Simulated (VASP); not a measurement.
Given:

```
CELL_PARAMETERS angstrom
      0.00000     2.81388     2.81388
      2.81388     0.00000     2.81388
      2.81388     2.81388     0.00000
ATOMIC_POSITIONS crystal
  Fe 0.75000 0.75000 0.75000
  Fe 0.25000 0.25000 0.25000
  Fe 0.50000 0.50000 0.50000
  Si 0.00000 0.00000 0.00000
```

Computed with r2SCAN meta-GGA, VASP's PBE PAW potentials (set 64) (plane waves; VASP 6.6.1). Settings: 400 eV cut-off, 9×9×9 Γ-centred mesh, first-order Methfessel-Paxton smearing of 0.10 eV, potentials Fe Si.

The run has a spin-polarised start.

Q: What does the run give for the cell moment, energy per atom (σ→0), band gap (on the k-mesh) with the smallest direct gap where there is one?

A: 
The band gap (on the k-mesh) is none (metal, semimetal or under 0.01 eV). The cell moment is 6.71 μB and the energy per atom (σ→0) is -13.170 eV/atom.

Q: Give the moment on each site (PAW-sphere projection).

A: 
| site | moment (μB) |
|---|---|
| Fe1 | 2.17 |
| Fe2 | 2.17 |
| Fe3 | 2.62 |
| Si4 | -0.06 |

The structure comes from a computed database's Fe3Si entry (Fm-3m); how it stands against other phases isn't given here. The cell and positions were relaxed at this level. The start is the result of an earlier pass.
